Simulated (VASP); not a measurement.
These are PBE GGA, VASP's PBE PAW potentials (set 64) (plane waves; VASP 6.6.1) values.

VASP input:

**KPOINTS**
```
K-points
0
G
11 11 1
```

### INCAR
```
SYSTEM = Cu(100) slab
PREC = Normal
ENCUT = 400
EDIFF = 1E-5
NELM = 100
ALGO = Normal
LREAL = .FALSE.
LASPH = .TRUE.
ISMEAR = 1
SIGMA = 0.1
GGA = PE
LMAXMIX = 4
LWAVE = .TRUE.
LCHARG = .FALSE.
NELMIN = 4
LDIPOL = .TRUE.
IDIPOL = 3
DIPOL = 0.5 0.5 0.5
IBRION = 2
ISIF = 2
NSW = 50
EDIFFG = -0.03
```

**POSCAR**
```
Cu(100) slab
1.0
  2.5678602332   0.0000000000   0.0000000000
  0.0000000000   2.5678602332   0.0000000000
  0.0000000000   0.0000000000  29.6153633234
Cu
8
direct
  0.5000000000   0.0000000000   0.2854110000
  0.0000000000   0.5000000000   0.3467220000
  0.5000000000   0.0000000000   0.4080330000
  0.0000000000   0.5000000000   0.4693440000
  0.5000000000   0.0000000000   0.5306560000
  0.0000000000   0.5000000000   0.5919670000
  0.5000000000   0.0000000000   0.6532780000
  0.0000000000   0.5000000000   0.7145890000
```

POTCAR, in this order: Cu (PBE.64 set). Program: vasp_std.

Task: What will the output report for the number of irreducible k-points (NKPTS), largest plane-wave count, number of space-group operations, FFT grid (NGX, NGY, NGZ)?

Result: 
```json
{
  "number of irreducible k-points (NKPTS)": "21",
  "largest_plane_wave_count": "3583",
  "number_of_space_group_operations": "16",
  "FFT grid (NGX, NGY, NGZ)": "14 × 14 × 150"
}
```

The cell is a thin slab with vacuum, built from Cu (fcc): (100) face.
